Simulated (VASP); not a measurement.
```cif
data_Pb
_chemical_formula_sum 'Pb1'
_space_group_name_H-M_alt 'P 1'
_space_group_IT_number 1
_cell_length_a 3.55454
_cell_length_b 3.55454
_cell_length_c 3.55454
_cell_angle_alpha 60.000
_cell_angle_beta 60.000
_cell_angle_gamma 60.000
loop_
_space_group_symop_operation_xyz
  'x, y, z'
loop_
_atom_site_label
_atom_site_type_symbol
_atom_site_fract_x
_atom_site_fract_y
_atom_site_fract_z
_atom_site_occupancy
Pb1 Pb 0.00000 0.00000 0.00000 1
```

Method: PBE GGA, VASP's PBE PAW potentials (set 64) (plane waves; VASP). Settings: 480 eV cut-off, 12×12×12 Γ-centred mesh, first-order Methfessel-Paxton smearing of 0.10 eV, potentials Pb_d.

Each relaxation starts from this cell; other phases were not tried.

The cell is relaxed at 5 GPa. What happens?

The volume per atom goes from 31.76 to 29.03 Å³ (-8.6 %), and the cell becomes a = b = c = 4.879 Å, α = β = γ = 90.00°, space group Fm-3m.

The cell is relaxed at 15 GPa. What happens?

The volume per atom goes from 31.76 to 25.63 Å³ (-19.3 %), and the cell becomes a = b = c = 4.681 Å, α = β = γ = 90.00°, space group Fm-3m.

Failed runs are left out, and for metals the shear rows, which the mesh's noise covers.

The compound is Pb in the fcc structure.
